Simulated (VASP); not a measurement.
Calculation: PBEsol GGA, VASP's PBE PAW potentials (set 64) (plane waves; VASP).

The input files of a VASP run:

**INCAR**
```
# general
SYSTEM  = SrHfO3
PREC    = Accurate
ENCUT   = 600
LREAL   = .FALSE.   # projection in real space or not
LASPH   = .TRUE.   # aspherical one-centre terms

# electronic loop
EDIFF   = 1E-7   # SCF stop (eV)
NELM    = 100   # most electronic steps
ALGO    = Normal   # blocked Davidson
LMAXMIX = 6

# smearing
ISMEAR  = 0
SIGMA   = 0.05

# functional
GGA     = PS

# ions
ISIF    = 2   # forces and stress, cell fixed

# output
LWAVE   = .FALSE.
LCHARG  = .FALSE.
```

### KPOINTS
```
Automatic
0
gamma
 6 6 6
0 0 0
```

### POSCAR
```
SrHfO3
1
    4.0964791643     0.0000000000     0.0000000000
    0.0000000000     4.0964791643     0.0000000000
    0.0000000000     0.0000000000     4.0964791643
Sr Hf O
1 1 3
Direct
  0.5000000000   0.5000000000   0.5000000000
  0.0000000000   0.0000000000   0.0000000000
  0.0000000000   0.5000000000   0.0000000000
  0.5000000000  -0.0183084051   0.0000000000
  0.0000000000   0.0000000000   0.5000000000
```

POTCAR, in this order: Sr_sv Hf_pv O (PBE.64 set). Program: vasp_std.

Output

File OSZICAR:
```
       N       E                     dE             d eps       ncg     rms          rms(c)
DAV:   1     0.248281608073E+03    0.24828E+03   -0.23157E+04  2944   0.180E+03
DAV:   2    -0.369824890566E+02   -0.28526E+03   -0.27926E+03  3804   0.389E+02
DAV:   3    -0.508360268712E+02   -0.13854E+02   -0.13828E+02  4303   0.832E+01
DAV:   4    -0.512624747920E+02   -0.42645E+00   -0.42629E+00  4690   0.994E+00
DAV:   5    -0.512671599254E+02   -0.46851E-02   -0.46848E-02  3914   0.956E-01    0.697E+01
DAV:   6    -0.452621030433E+02    0.60051E+01   -0.36367E+01  3567   0.341E+01    0.586E+01
DAV:   7    -0.451561894813E+02    0.10591E+00   -0.23348E+00  3879   0.993E+00    0.323E+01
DAV:   8    -0.451355683103E+02    0.20621E-01   -0.20091E-01  4159   0.385E+00    0.443E+00
DAV:   9    -0.451266742280E+02    0.88941E-02   -0.93602E-02  3792   0.184E+00    0.183E+00
DAV:  10    -0.451257343432E+02    0.93988E-03   -0.89195E-03  3963   0.622E-01    0.164E-01
DAV:  11    -0.451257776182E+02   -0.43275E-04   -0.42989E-04  3859   0.150E-01    0.176E-01
DAV:  12    -0.451257773410E+02    0.27724E-06   -0.20539E-04  4534   0.966E-02    0.688E-02
DAV:  13    -0.451257798493E+02   -0.25084E-05   -0.17439E-05  3981   0.263E-02    0.156E-02
DAV:  14    -0.451257784627E+02    0.13867E-05   -0.67703E-06  3850   0.185E-02    0.290E-02
DAV:  15    -0.451257783186E+02    0.14408E-06   -0.96054E-07  3706   0.659E-03    0.442E-03
DAV:  16    -0.451257783228E+02   -0.41750E-08   -0.68413E-08  2795   0.207E-03
   1 F= -.45125778E+02 E0= -.45125778E+02  d E =-.397866E-15
```

File OUTCAR:
```
------------------------ aborting loop because EDIFF is reached ----------------------------------------
  FORCE on cell =-STRESS in cart. coord.  units (eV):
  Direction    XX          YY          ZZ          XY          YZ          ZX
  --------------------------------------------------------------------------------------
  Total       -0.1946490     -0.0812534     -0.1098964      0.0000000      0.0000000      0.0000000
  in kB       -4.5365999     -1.8937382     -2.5613087      0.0000000      0.0000000      0.0000000
  external PRESSURE =      -2.9972156 kB  Pullay stress =       0.0000000 kB
  volume of cell :       68.74
      direct lattice vectors                 reciprocal lattice vectors
     4.096479164  0.000000000  0.000000000     0.244112068  0.000000000  0.000000000
     0.000000000  4.096479164  0.000000000     0.000000000  0.244112068  0.000000000
     0.000000000  0.000000000  4.096479164     0.000000000  0.000000000  0.244112068
 POSITION                                       TOTAL-FORCE (eV/Angst)
 -----------------------------------------------------------------------------------
      2.04824      2.04824      2.04824         0.000000      0.093864      0.000000
      0.00000      0.00000      0.00000         0.000000     -0.006883      0.000000
      0.00000      2.04824      0.00000         0.000000     -0.294777      0.000000
      2.04824      4.02148      0.00000         0.000000      0.146236      0.000000
      0.00000      0.00000      2.04824         0.000000      0.061560      0.000000
 -----------------------------------------------------------------------------------
    total drift:                                0.000000     -0.000212      0.000000
  FREE ENERGIE OF THE ION-ELECTRON SYSTEM (eV)
  ---------------------------------------------------
  free  energy   TOTEN  =       -45.1257783228 eV

  energy  without entropy=      -45.1257783228  energy(sigma->0) =      -45.12577832
```
(Selected blocks of OUTCAR.)

The structure comes from a computed database's SrHfO3 entry (Pm-3m); how it stands against other phases isn't given here. This cell was strained or had an atom moved on purpose.
